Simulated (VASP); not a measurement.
Calculation: PBEsol GGA, VASP's PBE PAW potentials (set 64) (plane waves; VASP).

Input for VASP

### INCAR
```
! general
SYSTEM    =  BeI2
PREC      =  Accurate
ENCUT     =  400
LREAL     =  F
LASPH     =  T

! electronic loop
EDIFF     =  1E-8
NELM      =  100
ALGO      =  Normal
LMAXMIX   =  4

! smearing
ISMEAR    =  0
SIGMA     =  0.01

! functional
GGA       =  PS

! ions
IBRION    =  8
NSW       =  1

! output
LWAVE     =  F
LCHARG    =  F

! other
LEPSILON  =  T
```

**KPOINTS**
```
Automatic mesh
0
Gamma
5 5 5
0 0 0
```

**POSCAR**
```
BeI2
7.2084610
 -0.4331173107   0.7993761997   0.4164217983
  0.4331173107  -0.7993761997   0.4164217983
  0.4331173107   0.7993761997  -0.4164217983
Be I
2 4
Cart
  0.0000000000   0.0000000000   0.2082108992
  0.0000000000   0.0000000000   0.6246326975
  0.2481087157   0.9842663020  -0.0000000000
  0.1850085950  -0.1848901023   0.4164217984
  0.2481087157   0.6144860975   0.4164217983
  0.1850085950   0.1848901023   0.0000000000
```

POTCAR, in this order: Be I (PBE.64 set). Program: vasp_std.

What VASP printed:

### OSZICAR
```
...
 Linear response DOF=           6
 Linear response progress:
  Degree of freedom:   1/  6
       N       E                     dE             d eps       ncg     rms          rms(c)
RMM:   1    -0.104639201548E-01   -0.10464E-01   -0.17174E-03  3663   0.562E-01
RMM:   2    -0.866373309426E-02    0.18002E-02   -0.98860E-04  2717   0.168E-01    0.107E-01
RMM:   3    -0.861040049405E-02    0.53333E-04   -0.12493E-04  2773   0.501E-02    0.574E-02
RMM:   4    -0.862701029836E-02   -0.16610E-04   -0.83679E-05  2697   0.377E-02    0.117E-02
RMM:   5    -0.862696771982E-02    0.42579E-07   -0.39540E-06  2784   0.117E-02    0.282E-03
RMM:   6    -0.862462444137E-02    0.23433E-05   -0.20805E-07  2792   0.263E-03    0.133E-03
RMM:   7    -0.862412546122E-02    0.49898E-06   -0.88462E-08  2694   0.182E-03    0.621E-04
RMM:   8    -0.862435206005E-02   -0.22660E-06    0.29914E-08  2762   0.562E-04    0.185E-04
RMM:   9    -0.862432127079E-02    0.30789E-07    0.94233E-09  2731   0.227E-04    0.697E-05
RMM:  10    -0.862441976339E-02   -0.98493E-07   -0.11798E-08  2769   0.875E-05    0.193E-05
RMM:  11    -0.862444911584E-02   -0.29352E-07   -0.12486E-08  2602   0.557E-05    0.166E-05
RMM:  12    -0.862443508592E-02    0.14030E-07   -0.31892E-09  2836   0.252E-05    0.242E-06
RMM:  13    -0.862443331321E-02    0.17727E-08   -0.12661E-08  2830   0.198E-05    0.127E-06
 Linear response progress:
  Degree of freedom:   2/  6
       N       E                     dE             d eps       ncg     rms          rms(c)
RMM:   1    -0.104927021988E-01   -0.10493E-01   -0.15001E-03  3624   0.562E-01
RMM:   2    -0.871141982103E-02    0.17813E-02   -0.98473E-04  2705   0.167E-01    0.107E-01
RMM:   3    -0.865070804416E-02    0.60712E-04   -0.13658E-04  2746   0.507E-02    0.577E-02
RMM:   4    -0.866158588114E-02   -0.10878E-04   -0.95736E-05  2715   0.388E-02    0.121E-02
RMM:   5    -0.865895950804E-02    0.26264E-05   -0.43858E-06  2786   0.124E-02    0.285E-03
RMM:   6    -0.865639642525E-02    0.25631E-05   -0.55050E-08  2785   0.298E-03    0.137E-03
RMM:   7    -0.865562146847E-02    0.77496E-06    0.26805E-08  2471   0.223E-03    0.672E-04
RMM:   8    -0.865577460168E-02   -0.15313E-06    0.14773E-09  2782   0.854E-04    0.219E-04
RMM:   9    -0.865578639876E-02   -0.11797E-07    0.86989E-08  2699   0.359E-04    0.728E-05
RMM:  10    -0.865593283143E-02   -0.14643E-06    0.20424E-09  2761   0.130E-04    0.229E-05
RMM:  11    -0.865596331586E-02   -0.30484E-07   -0.92634E-09  2656   0.837E-05    0.227E-05
RMM:  12    -0.865594312247E-02    0.20193E-07   -0.55423E-09  2867   0.324E-05    0.487E-06
RMM:  13    -0.865594161269E-02    0.15098E-08   -0.27943E-10  2874   0.240E-05    0.153E-06
 Linear response progress:
  Degree of freedom:   3/  6
       N       E                     dE             d eps       ncg     rms          rms(c)
RMM:   1    -0.108949171927E-01   -0.10895E-01   -0.31861E-04  3778   0.583E-01
RMM:   2    -0.883710632866E-02    0.20578E-02   -0.10767E-03  2747   0.173E-01    0.128E-01
RMM:   3    -0.876671452164E-02    0.70392E-04   -0.17925E-04  2767   0.582E-02    0.659E-02
RMM:   4    -0.879183409294E-02   -0.25120E-04   -0.11033E-04  2737   0.411E-02    0.146E-02
RMM:   5    -0.879843397528E-02   -0.65999E-05   -0.89210E-06  2779   0.136E-02    0.348E-03
RMM:   6    -0.879628532643E-02    0.21486E-05   -0.18383E-07  2798   0.258E-03    0.180E-03
RMM:   7    -0.879598869663E-02    0.29663E-06    0.73446E-08  2692   0.256E-03    0.943E-04
RMM:   8    -0.879674820106E-02   -0.75950E-06    0.33760E-08  2780   0.707E-04    0.280E-04
RMM:   9    -0.879674048152E-02    0.77195E-08   -0.62989E-08  2758   0.365E-04    0.851E-05
 Linear response progress:
  Degree of freedom:   4/  6
       N       E                     dE             d eps       ncg     rms          rms(c)
RMM:   1    -0.912509983766E-01   -0.91251E-01    0.55053E-02  3596   0.132E+00
RMM:   2    -0.901796429000E-01    0.10714E-02   -0.16682E-03  2666   0.240E-01    0.807E-02
RMM:   3    -0.902149391195E-01   -0.35296E-04   -0.19516E-04  2778   0.686E-02    0.537E-02
RMM:   4    -0.902822382927E-01   -0.67299E-04   -0.52169E-05  2782   0.315E-02    0.131E-02
RMM:   5    -0.902909602389E-01   -0.87219E-05   -0.25216E-06  2799   0.849E-03    0.516E-03
RMM:   6    -0.902923053674E-01   -0.13451E-05   -0.71385E-07  2801   0.414E-03    0.273E-03
RMM:   7    -0.902903010979E-01    0.20043E-05   -0.83430E-08  2798   0.128E-03    0.123E-03
RMM:   8    -0.902894685081E-01    0.83259E-06    0.21601E-07  2767   0.627E-04    0.201E-04
RMM:   9    -0.902895848478E-01   -0.11634E-06    0.88567E-08  2816   0.215E-04    0.788E-05
RMM:  10    -0.902897234571E-01   -0.13861E-06    0.26991E-08  2717   0.148E-04    0.227E-05
RMM:  11    -0.902897287946E-01   -0.53375E-08    0.34831E-08  2912   0.919E-05    0.979E-06
 Linear response progress:
  Degree of freedom:   5/  6
       N       E                     dE             d eps       ncg     rms          rms(c)
RMM:   1    -0.921285951855E-01   -0.92129E-01    0.55428E-02  3586   0.132E+00
RMM:   2    -0.910727452955E-01    0.10558E-02   -0.16804E-03  2663   0.241E-01    0.804E-02
RMM:   3    -0.911121093608E-01   -0.39364E-04   -0.20905E-04  2769   0.695E-02    0.537E-02
RMM:   4    -0.911817743146E-01   -0.69665E-04   -0.61463E-05  2778   0.323E-02    0.131E-02
RMM:   5    -0.911898184400E-01   -0.80441E-05   -0.32866E-06  2802   0.880E-03    0.525E-03
RMM:   6    -0.911907614358E-01   -0.94300E-06   -0.74632E-07  2802   0.449E-03    0.275E-03
RMM:   7    -0.911884673126E-01    0.22941E-05   -0.63304E-08  2800   0.143E-03    0.123E-03
RMM:   8    -0.911874117486E-01    0.10556E-05   -0.75332E-08  2624   0.779E-04    0.223E-04
RMM:   9    -0.911875281915E-01   -0.11644E-06   -0.75857E-08  2815   0.291E-04    0.103E-04
RMM:  10    -0.911876770455E-01   -0.14885E-06   -0.52592E-08  2582   0.213E-04    0.326E-05
RMM:  11    -0.911876561878E-01    0.20858E-07    0.22632E-08  2925   0.111E-04    0.150E-05
RMM:  12    -0.911876483407E-01    0.78470E-08   -0.63648E-09  2775   0.895E-05    0.826E-06
 Linear response progress:
  Degree of freedom:   6/  6
       N       E                     dE             d eps       ncg     rms          rms(c)
RMM:   1    -0.899237620787E-01   -0.89924E-01    0.69066E-02  5490   0.131E+00
RMM:   2    -0.893798314556E-01    0.54393E-03   -0.22742E-03  4255   0.264E-01    0.664E-02
RMM:   3    -0.894679375987E-01   -0.88106E-04   -0.30664E-04  4500   0.799E-02    0.413E-02
RMM:   4    -0.895584250551E-01   -0.90487E-04   -0.67439E-05  4529   0.352E-02    0.110E-02
RMM:   5    -0.895588036578E-01   -0.37860E-06   -0.28862E-06  4524   0.850E-03    0.438E-03
RMM:   6    -0.895517558580E-01    0.70478E-05   -0.52429E-07  4534   0.318E-03    0.131E-03
RMM:   7    -0.895484733417E-01    0.32825E-05   -0.54325E-08  4537   0.826E-04    0.382E-04
RMM:   8    -0.895476326669E-01    0.84067E-06   -0.29642E-08  4549   0.378E-04    0.144E-04
RMM:   9    -0.895477471455E-01   -0.11448E-06    0.28873E-08  4543   0.162E-04    0.543E-05
RMM:  10    -0.895478003702E-01   -0.53225E-07    0.45653E-08  4434   0.103E-04    0.108E-05
RMM:  11    -0.895477862102E-01    0.14160E-07    0.13443E-09  4694   0.723E-05    0.496E-06
RMM:  12    -0.895477893856E-01   -0.31754E-08   -0.54781E-08  4706   0.625E-05    0.121E-06
 Linear response finished
```

### OUTCAR
```
------------------------ aborting loop because EDIFF is reached ----------------------------------------

 HEAD OF MICROSCOPIC STATIC DIELECTRIC TENSOR (INDEPENDENT PARTICLE, excluding Hartree and local field effects)
 ------------------------------------------------------
           4.068073     0.000000     0.000000
           0.000000     4.121537     0.000000
           0.000000     0.000000     4.469656
 ------------------------------------------------------

 MACROSCOPIC STATIC DIELECTRIC TENSOR (including local field effects in DFT)
 ------------------------------------------------------
           3.384339     0.000000     0.000000
           0.000000     3.481465     0.000000
           0.000000     0.000000     4.004581
 ------------------------------------------------------

 PIEZOELECTRIC TENSOR (including local field effects)  for field in x, y, z        (e  Angst)
          XX          YY          ZZ          XY          YZ          ZX
  --------------------------------------------------------------------------------
  x     0.00000     0.00000     0.00000     0.00000     0.00000     0.00000
  y     0.00000     0.00000     0.00000     0.00000     0.00000     0.00000
  z     0.00000     0.00000     0.00000     0.00000     0.00000     0.00000

 PIEZOELECTRIC TENSOR (including local field effects)  for field in x, y, z        (C/m^2)
          XX          YY          ZZ          XY          YZ          ZX
  --------------------------------------------------------------------------------
  x     0.00000     0.00000     0.00000     0.00000     0.00000     0.00000
  y     0.00000     0.00000     0.00000     0.00000     0.00000     0.00000
  z     0.00000     0.00000     0.00000     0.00000     0.00000     0.00000

 BORN EFFECTIVE CHARGES (including local field effects) (in |e|, cummulative output)
 ---------------------------------------------------------------------------------
 ion    1
    1     1.16039    -0.00000     0.00000
    2    -0.00000     1.18408     0.00000
    3     0.00000     0.00000     2.28601
 ion    2
    1     1.16039    -0.00000     0.00000
    2    -0.00000     1.18408     0.00000
    3     0.00000     0.00000     2.28601
 ion    3
    1    -0.58019     0.39514     0.00000
    2     0.43102    -0.59204     0.00000
    3     0.00000     0.00000    -1.14301
 ion    4
    1    -0.58019     0.39514     0.00000
    2     0.43102    -0.59204    -0.00000
    3     0.00000     0.00000    -1.14301
 ion    5
    1    -0.58019    -0.39514     0.00000
    2    -0.43102    -0.59204     0.00000
    3     0.00000     0.00000    -1.14301
 ion    6
    1    -0.58019    -0.39514     0.00000
    2    -0.43102    -0.59204     0.00000
    3     0.00000     0.00000    -1.14301

   1 f  =   15.092864 THz    94.831260 2PiTHz  503.443746 cm-1    62.419041 meV
             X         Y         Z           dx          dy          dz
      0.000000  0.000000  1.500880     0.000000    0.000000   -0.697150
      0.000000  0.000000  4.502640    -0.000000    0.000000    0.697150
      1.788482  7.095045 -0.000000    -0.061351    0.056805    0.000000
      1.333627 -1.332773  3.001760     0.061351   -0.056805   -0.000000
      1.788482  4.429499  3.001760     0.061351    0.056805   -0.000000
      1.333627  1.332773  0.000000    -0.061351   -0.056805    0.000000

   2 f  =   13.730646 THz    86.272193 2PiTHz  458.005047 cm-1    56.785363 meV
             X         Y         Z           dx          dy          dz
      0.000000  0.000000  1.500880    -0.000000    0.689230    0.000000
      0.000000  0.000000  4.502640    -0.000000    0.689230   -0.000000
      1.788482  7.095045 -0.000000     0.063591   -0.091852    0.000000
      1.333627 -1.332773  3.001760     0.063591   -0.091852   -0.000000
      1.788482  4.429499  3.001760    -0.063591   -0.091852    0.000000
      1.333627  1.332773  0.000000    -0.063591   -0.091852   -0.000000

   3 f  =   13.530963 THz    85.017551 2PiTHz  451.344358 cm-1    55.959543 meV
             X         Y         Z           dx          dy          dz
      0.000000  0.000000  1.500880     0.688734    0.000000    0.000000
      0.000000  0.000000  4.502640     0.688734    0.000000   -0.000000
      1.788482  7.095045 -0.000000    -0.091744    0.066378   -0.000000
      1.333627 -1.332773  3.001760    -0.091744    0.066378    0.000000
      1.788482  4.429499  3.001760    -0.091744   -0.066378    0.000000
      1.333627  1.332773  0.000000    -0.091744   -0.066378   -0.000000

   4 f  =   11.771305 THz    73.961291 2PiTHz  392.648471 cm-1    48.682184 meV
             X         Y         Z           dx          dy          dz
      0.000000  0.000000  1.500880     0.000000    0.000000    0.694874
      0.000000  0.000000  4.502640    -0.000000   -0.000000    0.694874
      1.788482  7.095045 -0.000000     0.000000   -0.000000   -0.092602
      1.333627 -1.332773  3.001760     0.000000   -0.000000   -0.092602
      1.788482  4.429499  3.001760    -0.000000   -0.000000   -0.092602
      1.333627  1.332773  0.000000    -0.000000   -0.000000   -0.092602

   5 f  =   10.933926 THz    68.699883 2PiTHz  364.716511 cm-1    45.219064 meV
             X         Y         Z           dx          dy          dz
      0.000000  0.000000  1.500880     0.695747    0.000000   -0.000000
      0.000000  0.000000  4.502640    -0.695747   -0.000000   -0.000000
      1.788482  7.095045 -0.000000     0.000000    0.000000    0.089266
      1.333627 -1.332773  3.001760     0.000000    0.000000   -0.089266
      1.788482  4.429499  3.001760    -0.000000   -0.000000   -0.089266
      1.333627  1.332773  0.000000     0.000000   -0.000000    0.089266

   6 f  =   10.884820 THz    68.391338 2PiTHz  363.078498 cm-1    45.015976 meV
             X         Y         Z           dx          dy          dz
      0.000000  0.000000  1.500880     0.000000   -0.695895   -0.000000
      0.000000  0.000000  4.502640    -0.000000    0.695895    0.000000
      1.788482  7.095045 -0.000000     0.000000    0.000000    0.088686
      1.333627 -1.332773  3.001760     0.000000   -0.000000   -0.088686
      1.788482  4.429499  3.001760    -0.000000   -0.000000    0.088686
      1.333627  1.332773  0.000000     0.000000    0.000000   -0.088686
...
```
(Selected blocks of OUTCAR.)

Without a dispersion term in the relaxation, distances and binding between the weakly bound layers, chains or molecules are unreliable, and so is what depends on them.

The structure comes from a computed database's BeI2 entry (Ibam), a phase known from measurement. It was relaxed first.
